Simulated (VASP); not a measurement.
Here is the system:

```
CELL_PARAMETERS angstrom
      0.00000     3.62276     3.62276
      3.62276     0.00000     3.62276
      3.62276     3.62276     0.00000
ATOMIC_POSITIONS crystal
  K  0.25000 0.25000 0.25000
  K  0.75000 0.75000 0.75000
  S  0.00000 0.00000 0.00000
```

Computed with PBE GGA with D3 dispersion (zero damping), VASP's PBE PAW potentials (set 64) (plane waves; VASP). Numerical set-up: 520 eV cut-off, 5×5×5 Γ-centred mesh, Gaussian smearing of 0.050 eV, potentials K_sv S.

### Question
Give the stress tensor in GPa (positive for a compressed cell).

### Answer

```
1.21  0.00  0.00
0.00  1.21  0.00
0.00  0.00  1.21
```
The pressure is its mean diagonal, 1.21 GPa.

The compound is K2S in the antifluorite structure. This cell is one point of a volume scan, at 0.94 of the reference volume.
